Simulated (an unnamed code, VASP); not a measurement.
## Cross-check of H8C59 (C(110) slab, H on the bottom face, stepped) between VASP and the unnamed code

Aim: how closely do two programs agree when they are given the same cell, functional and k mesh? Of the first pair: The structure shown is the start of the unnamed-code relaxation below; VASP solves that cell, so the two are compared at the walk's first step.

Method: plane waves, with VASP 6.6.1 beside it; PBE with D3(BJ), in the unnamed code.

## 1. The starting structure

The cell holds 201 atoms: 177 C and 24 H. Its edges and angles: a = 10.089 Å, b = 10.701 Å, c = 19.718 Å, α = 90.0°, β = 90.0°, γ = 90.0°. It derives from C (diamond-structure). As first built, before any earlier steps moved the atoms or strained the cell (in the runner's words): diamond-structure C (a = 3.567 A), (110) slab of 8 atomic planes, 4 x 3 surface cells, H on the broken bonds of the bottom face; the top repeat layer removed from half of the cell (two steps); displaced by a Gaussian of 0.02 A. Vacuum lies along c.

## 2. The unnamed code: relaxation, PBE with D3(BJ)

The unnamed code runs on its default PAW (the set named soft_2) files.

The two programs are compared at the cell with which this relaxation starts, whose forces are those of its first step.

The input, input.yaml:

```yaml
crystal:
  lattice:
    - [10.089, 0.0, 0.0]
    - [0.0, 10.701, 0.0]
    - [0.0, 0.0, 19.71786]
  atoms:
    - { symbol: C, position: [0.87196, 0.17091, 0.29943] }
    - { symbol: C, position: [0.00066, 0.08152, 0.29845] }
    - { symbol: C, position: [0.99597, 0.00215, 0.36281] }
    - { symbol: C, position: [0.87532, 0.25287, 0.36306] }
    - { symbol: C, position: [0.87518, 0.16563, 0.42538] }
    - { symbol: C, position: [1.0e-05, 0.08638, 0.42642] }
    - { symbol: C, position: [0.99995, 0.00031, 0.48941] }
    - { symbol: C, position: [0.87378, 0.24838, 0.48996] }
    - { symbol: C, position: [0.87532, 0.16914, 0.55464] }
    - { symbol: C, position: [0.00207, 0.08262, 0.55617] }
    - { symbol: C, position: [0.99739, 0.00211, 0.6192] }
    - { symbol: C, position: [0.87324, 0.25488, 0.61926] }
    - { symbol: C, position: [0.87365, 0.17005, 0.68206] }
    - { symbol: C, position: [0.00011, 0.08217, 0.68281] }
    - { symbol: C, position: [0.12383, 0.1692, 0.29813] }
    - { symbol: C, position: [0.25214, 0.08503, 0.29974] }
    - { symbol: C, position: [0.25106, 0.99864, 0.36279] }
    - { symbol: C, position: [0.12351, 0.24954, 0.36495] }
    - { symbol: C, position: [0.12325, 0.16906, 0.42661] }
    - { symbol: C, position: [0.24788, 0.08413, 0.42784] }
    - { symbol: C, position: [0.24983, 0.00039, 0.49091] }
    - { symbol: C, position: [0.12367, 0.25205, 0.4878] }
    - { symbol: C, position: [0.12724, 0.16593, 0.55425] }
    - { symbol: C, position: [0.24848, 0.0841, 0.55415] }
    - { symbol: C, position: [0.24795, 0.00144, 0.62068] }
    - { symbol: C, position: [0.12198, 0.2532, 0.6177] }
    - { symbol: C, position: [0.12437, 0.16997, 0.68202] }
    - { symbol: C, position: [0.2493, 0.08122, 0.68237] }
    - { symbol: C, position: [0.24922, 0.00035, 0.74504] }
    - { symbol: C, position: [0.12386, 0.2478, 0.74806] }
[... 165 atom lines left out ...]
    - { symbol: H, position: [0.62267, 0.56018, 0.2534] }
    - { symbol: H, position: [0.74932, 0.35891, 0.25302] }
    - { symbol: H, position: [0.37588, 0.89258, 0.25126] }
    - { symbol: H, position: [0.50048, 0.69209, 0.25327] }
    - { symbol: H, position: [0.62699, 0.8922, 0.25336] }
    - { symbol: H, position: [0.74957, 0.6925, 0.25478] }
kpoints:
  mp_grid: { grid: [1, 1, 1] }
hamiltonian:
  xc: pbe
  dispersion: d3bj
scf:
  occupations: { method: fermi_dirac, width: 0.05 }
output:
  forces: true
relax:
  f_tol: 0.05
  max_steps: 120
  constraints:
    - { sites: [0, 1, 14, 15, 30, 31, 32, 44, 45, 46, 47, 59, 60, 61, 62, 75, 76, 78, 89, 90, 91, 92, 103, 104, 105, 118, 119, 120, 134, 135, 136, 148, 149, 163, 164, 165, 177, 178, 179, 180, 181, 182, 183, 184, 185, 186, 187, 188, 189, 190, 191, 192, 193, 194, 195, 196, 197, 198, 199, 200], fix: xyz }
```

Command:

```
dft run input.yaml --threads 8 --pin off --max-ram 15872MiB --backend cpu --events-out ev --progress --plain --runs-dir out
```

Numbers of over 12 decimals in the logs are rounded to 6 here.

The program printed:

```text
Engine: dft, aarch64-unknown-linux-gnu
Pseudopotentials: kind: paw
Pseudopotential: C, paw, valence charge 4, recommended cutoff 420 eV (normal), C.paw
Pseudopotential: H, paw, valence charge 1, recommended cutoff 420 eV (normal), H.paw
Functional definition: PBE
  parameter kappa = 0.804
  parameter beta = 0.066725
  exchange = pbe_x(kappa = kappa, mu = beta*pi^2/3)
  correlation = pbe_c(beta = beta)
Crystal: 201 atoms, lattice volume = 2128.787 Å³
Basis set: ecut = 420 eV, 41567 PW (Γ), exchange–correlation on 144×144×270 points (8 copies of the dense FFT grid, shifted against one another)
Bands: 567, of which v1, the nominal top of the filled ones, is band 366 counted from 1 (365 counted from 0)
Symmetry: 1 space group operations
Space group: P1 (ITA 1), of the structure as read, at distance tolerance 1.3e-4 Å
k-points: 1
Non-local potential: C, projectors of the file, l = 0: 2, l = 1: 2, l = 2: 1
Non-local potential: H, projectors of the file, l = 0: 2, l = 1: 1
PAW form: soft (Blöchl's): semilocal exchange-correlation on the pseudo side does not see the compensation charge
PAW one-centre angular grid: C, 110 points (default); XC on 64 Gauss nodes
PAW one-centre angular grid: H, 110 points (default); XC on 64 Gauss nodes
Initial density: superposition of atomic densities (neutral atoms: chi_scale 0, normalization atom), corrected by the library's trained network
Initial wavefunctions: pseudopotential atomic-orbital guess
Functional: x = pbe(κ = 0.804, μ = 0.219515), c = pbe(β = 0.066725)
SCF iter   1: F=—  HF=-44754.468435 eV  |F-HF|=—  |Δ(HF+E_count)|=         —  Δρ=1.41e-2  dr2=3.85e1  ethr=1.77e-3  ⟨swp⟩=7.0  Hψ=2947  notcnv=0  defer=161
preconditioner: auto → LDOS  [insulator: Δε(μ)=0.410 eV  Ē_g=15.781 eV  σ=0.050 eV  W_gap=0.54  n_scr=426 (ndim 8)  ℏωp=21.8 eV  f_vac=0.415  D(μ)=27.07/eV (n_scr^D=128)  ε∞_Penn≈2.9  β→1.0]
SCF iter   2: F=—  HF=-44752.244957 eV  |F-HF|=—  |Δ(HF+E_count)|=    2.22e0  Δρ=7.47e-3  dr2=3.30e0  ethr=1.77e-3  ⟨swp⟩=3.0  Hψ=686  notcnv=0  defer=181
SCF iter   3: F=—  HF=-44752.710900 eV  |F-HF|=—  |Δ(HF+E_count)|=   4.66e-1  Δρ=6.44e-3  dr2=5.34e0  ethr=4.51e-4  ⟨swp⟩=3.0  Hψ=885  notcnv=0  defer=185
SCF iter   4: F=—  HF=-44751.746330 eV  |F-HF|=—  |Δ(HF+E_count)|=   9.65e-1  Δρ=1.91e-3  dr2=2.26e-1  ethr=4.51e-4  ⟨swp⟩=3.0  Hψ=658  notcnv=0  defer=185
SCF iter   5: F=—  HF=-44751.714817 eV  |F-HF|=—  |Δ(HF+E_count)|=   3.15e-2  Δρ=6.64e-4  dr2=2.54e-2  ethr=3.09e-5  ⟨swp⟩=3.0  Hψ=942  notcnv=0  defer=185
SCF iter   6: F=—  HF=-44751.717294 eV  |F-HF|=—  |Δ(HF+E_count)|=   2.48e-3  Δρ=2.03e-4  dr2=1.62e-3  ethr=3.46e-6  ⟨swp⟩=2.0  Hψ=597  notcnv=0  defer=185
SCF iter   7: F=—  HF=-44751.717605 eV  |F-HF|=—  |Δ(HF+E_count)|=   3.11e-4  Δρ=9.91e-5  dr2=4.13e-4  ethr=2.21e-7  ⟨swp⟩=3.0  Hψ=786  notcnv=0  defer=185
SCF iter   8: F=—  HF=-44751.717733 eV  |F-HF|=—  |Δ(HF+E_count)|=   1.29e-4  Δρ=4.77e-5  dr2=9.05e-5  ethr=5.65e-8  ⟨swp⟩=2.0  Hψ=745  notcnv=0  defer=185
SCF iter   9: F=-44751.717766 eV  HF=-44751.717762 eV  |F-HF|=3.67e-6  |Δ(HF+E_count)|=   2.88e-5  Δρ=2.07e-5  dr2=1.17e-5  ethr=8.54e-9  ⟨swp⟩=4.0  Hψ=1505  notcnv=0
SCF 1 converged in 9 iterations: F = -44751.717766 eV  dr2 = 1.17e-5
  greatest PAW one-centre occupation: 0.673 electrons in one spin orbital (limit 2), on the C atom at site 133 (counted from 0), in its partial waves of l = 0
relax step   1: F+E_penalty+E_count = -44751.71776594 eV  Δ(F+E_penalty+E_count) = +0.000e0 eV  max|allowed force component| = 5.760e0 eV/Å  Δτ_max = 0.0000 Å  (9 SCF iters, dr2 threshold 6.25e-5 eV, accepted)
Initial density: handed on by an earlier stage of this run
Initial wavefunctions: those handed on with the density
iter 1 solved again at ethr=4.98e-4 eV; its pass at ethr=3.10e-3 eV (dr2=3.64e0 eV) is discarded
SCF iter   1: F=—  HF=-44762.862524 eV  |F-HF|=—  |Δ(HF+E_count)|=         —  Δρ=1.57e-2  dr2=3.60e0  ethr=4.98e-4  ⟨swp⟩=2.0  Hψ=2080  notcnv=0  defer=185
preconditioner: auto → Resta (q_TF=auto, 2.284 Å⁻¹)  ε∞=2.9  [insulator: Δε(μ)=0.654 eV  Ē_g=15.962 eV  σ=0.050 eV  W_gap=1.00  n_scr=426 (ndim 8)  ℏωp=21.8 eV  f_vac=0.421  D(μ)=0.22/eV (n_scr^D=0)  ε∞_Penn≈2.9  vacuum switching on, ρ_ref=1.8e-2 e/Å³]
SCF iter   2: F=—  HF=-44762.386920 eV  |F-HF|=—  |Δ(HF+E_count)|=   4.76e-1  Δρ=1.11e-2  dr2=5.16e0  ethr=4.92e-4  ⟨swp⟩=3.0  Hψ=706  notcnv=0  defer=185
SCF iter   3: F=—  HF=-44762.530726 eV  |F-HF|=—  |Δ(HF+E_count)|=   1.44e-1  Δρ=9.74e-3  dr2=5.58e0  ethr=4.92e-4  ⟨swp⟩=3.0  Hψ=702  notcnv=0  defer=188
SCF iter   4: F=—  HF=-44762.016249 eV  |F-HF|=—  |Δ(HF+E_count)|=   5.14e-1  Δρ=2.61e-3  dr2=1.58e-1  ethr=4.92e-4  ⟨swp⟩=3.0  Hψ=1084  notcnv=0  defer=185
SCF iter   5: F=—  HF=-44762.010519 eV  |F-HF|=—  |Δ(HF+E_count)|=   5.73e-3  Δρ=1.17e-3  dr2=2.23e-2  ethr=2.16e-5  ⟨swp⟩=3.0  Hψ=744  notcnv=0  defer=185
[...]
- { symbol: C, position: [0.877939, 0.815995, 0.678925] }
    - { symbol: C, position: [1.013372, 0.746531, 0.681432] }
    - { symbol: C, position: [0.6245, 0.166570, 0.296890] }
    - { symbol: C, position: [0.74995, 0.081840, 0.298820] }
    - { symbol: C, position: [0.74733, 0.00182, 0.362050] }
    - { symbol: C, position: [0.6245, 0.25176, 0.361570] }
    - { symbol: C, position: [0.624663, 0.167750, 0.425881] }
    - { symbol: C, position: [0.749179, 0.084683, 0.426229] }
    - { symbol: C, position: [0.749815, 0.000131087, 0.490722] }
    - { symbol: C, position: [0.625245, 0.250708, 0.490472] }
    - { symbol: C, position: [0.624982, 0.165488, 0.554759] }
    - { symbol: C, position: [0.750004, 0.081815, 0.555592] }
    - { symbol: C, position: [0.750126, 0.990351, 0.623331] }
    - { symbol: C, position: [0.621535, 0.248763, 0.621774] }
    - { symbol: C, position: [0.622573, 0.149748, 0.678642] }
    - { symbol: C, position: [0.750592, 0.089304, 0.677491] }
    - { symbol: C, position: [0.37227, 0.50115, 0.299010] }
    - { symbol: C, position: [0.498600, 0.416280, 0.299800] }
    - { symbol: C, position: [0.49842, 0.334380, 0.361020] }
    - { symbol: C, position: [0.375431, 0.584536, 0.361827] }
    - { symbol: C, position: [0.375693, 0.501473, 0.425327] }
    - { symbol: C, position: [0.500281, 0.417608, 0.425440] }
    - { symbol: C, position: [0.500382, 0.334405, 0.489171] }
    - { symbol: C, position: [0.375515, 0.585438, 0.488319] }
[...]
- { symbol: C, position: [0.750060, 0.666666, 0.490532] }
    - { symbol: C, position: [0.625496, 0.917222, 0.490567] }
    - { symbol: C, position: [0.625020, 0.832138, 0.554842] }
    - { symbol: C, position: [0.749866, 0.748560, 0.555489] }
    - { symbol: C, position: [0.749694, 0.657183, 0.623225] }
    - { symbol: C, position: [0.621380, 0.915071, 0.622029] }
    - { symbol: C, position: [0.621683, 0.815891, 0.678922] }
    - { symbol: C, position: [0.749830, 0.755900, 0.677551] }
    - { symbol: H, position: [0.87351, 0.222620, 0.254100] }
    - { symbol: H, position: [0.00274, 0.026340, 0.253600] }
    - { symbol: H, position: [0.12151, 0.225600, 0.25277] }
    - { symbol: H, position: [0.25425, 0.026970, 0.252700] }
    - { symbol: H, position: [0.87621, 0.55895, 0.252710] }
    - { symbol: H, position: [0.9973, 0.360390, 0.252630] }
    - { symbol: H, position: [0.37429, 0.225600, 0.252170] }
    - { symbol: H, position: [0.50362, 0.023200, 0.252940] }
    - { symbol: H, position: [0.121580, 0.558170, 0.252460] }
    - { symbol: H, position: [0.25027, 0.357990, 0.25522] }
    - { symbol: H, position: [0.876240, 0.89166, 0.25358] }
    - { symbol: H, position: [0.00078, 0.691370, 0.253610] }
    - { symbol: H, position: [0.62397, 0.225290, 0.252500] }
    - { symbol: H, position: [0.74884, 0.027140, 0.2549] }
    - { symbol: H, position: [0.376990, 0.562020, 0.2537] }
    - { symbol: H, position: [0.49927, 0.357400, 0.25477] }
    - { symbol: H, position: [0.12735, 0.893090, 0.250890] }
    - { symbol: H, position: [0.25066, 0.69458, 0.25214] }
    - { symbol: H, position: [0.622670, 0.56018, 0.2534] }
    - { symbol: H, position: [0.74932, 0.358910, 0.253020] }
    - { symbol: H, position: [0.37588, 0.892580, 0.251260] }
    - { symbol: H, position: [0.50048, 0.69209, 0.25327] }
    - { symbol: H, position: [0.62699, 0.892200, 0.253360] }
    - { symbol: H, position: [0.74957, 0.692500, 0.254780] }
```

The job ended after 2.2 min (8 threads of Arm Neoverse V1, shared host; peak memory 3.1 GiB).

Reading the cycles: dr2 is the Hartree energy of the density residual (eV), the measure of convergence; HF is the Harris–Foulkes estimate of the energy, which meets the free energy F at convergence.

## 3. VASP: single point, PBE with D3(BJ), start cell, pair 1

The same cell, functional, mesh and smearing now go to VASP, with its own data sets.

Lines of VASP's logs that name or quote its potential files are left out.

The input, INCAR:

```
SYSTEM = H8C59
PREC = Accurate
ENCUT = 520
EDIFF = 1E-06
NELM = 120
ISMEAR = -1
SIGMA = 0.05
LREAL = Auto
ALGO = Normal
GGA = PE
IVDW = 12
NBANDS = 506
LORBIT = 11
LWAVE = .FALSE.
LCHARG = .FALSE.
ISIF = 2
LASPH = .TRUE.
GGA_COMPAT = .FALSE.
EFERMI = MIDGAP
```

The input, POSCAR:

```
H8C59
1.0
   10.0890000000      0.0000000000      0.0000000000
    0.0000000000     10.7010000000      0.0000000000
    0.0000000000      0.0000000000     19.7178600000
C H
177 24
Direct
    0.8719595599      0.1709092608      0.2994290455
    0.0006640896      0.0815157462      0.2984502375
    0.9959659035      0.0021493318      0.3628081344
    0.8753196551      0.2528735632      0.3630617116
    0.8751808901      0.1656293804      0.4253808476
    0.0000099118      0.0863844501      0.4264205142
    0.9999504411      0.0003083824      0.4894090941
    0.8737833284      0.2483786562      0.4899618924
    0.8753196551      0.1691430707      0.5546392966
    0.0020715631      0.0826184469      0.5561709029
    0.9973932005      0.0021119522      0.6192000552
    0.8732381802      0.2548827212      0.6192609137
    0.8736544752      0.1700495281      0.6820618465
    0.0001090296      0.0821698907      0.6828124350
    0.1238279314      0.1691991403      0.2981307302
    0.2521359897      0.0850294365      0.2997384097
    0.2510556051      0.9986356415      0.3627878482
    0.1235107543      0.2495374264      0.3649483260
    0.1232530479      0.1690589665      0.4266081613
    0.2478838339      0.0841323241      0.4278405466
    0.2498265438      0.0003924867      0.4909102712
    0.1236693428      0.2520512102      0.4878014146
    0.1272375855      0.1659284179      0.5542487876
    0.2484785410      0.0841042893      0.5541524283
    0.2479532164      0.0014391178      0.6206809461
    0.1219843394      0.2532006355      0.6176988781
    0.1243730796      0.1699654238      0.6820212741
    0.2493012191      0.0812167087      0.6823712107
    0.2492219249      0.0003457621      0.7450402833
    0.1238576668      0.2477992711      0.7480578521
[... 165 atom lines left out ...]
    0.6226682526      0.5601812915      0.2533997097
    0.7493210427      0.3589103822      0.2530193439
    0.3758846268      0.8925801327      0.2512595180
    0.5004757657      0.6920941968      0.2532678496
    0.6269897909      0.8921969909      0.2533591374
    0.7495688373      0.6924960284      0.2547791697
```

The input, KPOINTS:

```
Automatic mesh
0
Gamma
1 1 1
0 0 0
```

PAW data sets: C and H (PBE family, release 64).

Command:

```
export OMP_NUM_THREADS=3
mpirun -np 1 vasp_gam
```

The program printed:

```text
[banner, memory and clock lines left out]
running    1 mpi-ranks, on    1 nodes
[...]
Offloading initialized ...    1 GPUs detected
[...]
LDA part: xc-table for (Slater+PW92), standard interpolation
 POSCAR, INCAR and KPOINTS ok, starting setup
[...]
entering main loop
       N       E                     dE             d eps       ncg     rms          rms(c)
DAV:   1     0.670770715240E+04    0.67077E+04   -0.40124E+05  1028   0.140E+03
DAV:   2    -0.937113873535E+03   -0.76448E+04   -0.72545E+04  1398   0.342E+02
DAV:   3    -0.168036430304E+04   -0.74325E+03   -0.73165E+03  1280   0.108E+02
DAV:   4    -0.170662722730E+04   -0.26263E+02   -0.26134E+02  1368   0.218E+01
[...]
DAV:  33    -0.163869877664E+04   -0.22168E-05   -0.15836E-07   840   0.421E-04    0.472E-04
DAV:  34    -0.163869877774E+04   -0.11060E-05   -0.65801E-08   840   0.321E-04    0.143E-04
DAV:  35    -0.163869877807E+04   -0.32753E-06   -0.39350E-08   840   0.238E-04
   1 F= -.16686640E+04 E0= -.16686397E+04  d E =-.485475E-01
```

OUTCAR, selected parts (step 3):

```text
  FREE ENERGIE OF THE ION-ELECTRON SYSTEM (eV)
  ---------------------------------------------------
  free  energy   TOTEN  =     -1668.6639779074 eV

  energy  without entropy=    -1668.6154304224  energy(sigma->0) =    -1668.63970416
```

(Continued in part 2 of 2.)

[Lines on the potential files, build, host, timing and source positions are cut from VASP's logs without a mark.]

[Logs are printed without paths, hosts, clocks, repeated set-up lines and the standing remarks that a program may print on its own settings, such as how far it seeks lower states.]

[Hosts, paths, dates, database ids (printed as entryN), source tags and the programs' standing remarks are cut or masked in the printed files.]

[VASP runs that did not converge can be left out without a line of their own.]
